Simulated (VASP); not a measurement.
Data:

```
NaF6Sb
1.0
    0.00000     4.10773     4.10773
    4.10773     0.00000     4.10773
    4.10773     4.10773     0.00000
Na Sb F
1 1 6
Cartesian
  4.10773   4.10773   4.10773
  0.00000   0.00000   0.00000
  4.10773   4.10773   6.33642
  4.10773   4.10773   1.87904
  6.33642   4.10773   4.10773
  1.87904   4.10773   4.10773
  4.10773   6.33642   4.10773
  4.10773   1.87904   4.10773
```

Calculation: LDA (Ceperley-Alder, Perdew-Zunger), VASP's LDA PAW potentials (set 64) (plane waves; VASP). Numerical set-up: 400 eV cut-off, 5×5×5 Γ-centred mesh, Fermi-Dirac smearing of 0.010 eV, potentials Na_pv Sb F.

At this cut-off the stress carries a Pulay error, which pulls relaxed volumes low.

Problem. Which forces act on the atoms, in eV/Å?

Solution. 
| atom | Fx | Fy | Fz |
|---|---|---|---|
| Na1 | 0.000 | 0.000 | 0.000 |
| Sb2 | 0.000 | 0.000 | 0.000 |
| F3 | 0.000 | 0.000 | -0.416 |
| F4 | 0.000 | 0.000 | 0.416 |
| F5 | -0.416 | 0.000 | 0.000 |
| F6 | 0.416 | 0.000 | 0.000 |
| F7 | 0.000 | -0.416 | 0.000 |
| F8 | 0.000 | 0.416 | 0.000 |

Problem. Give the stress tensor in GPa (positive for a compressed cell).

Solution. 
```
-6.79   0.00   0.00
 0.00  -6.79   0.00
 0.00   0.00  -6.79
```
The pressure is its mean diagonal, -6.79 GPa.

The structure comes from a computed database's NaSbF6 entry (Fm-3m); how it stands against other phases isn't given here. The cell was not relaxed at this level.
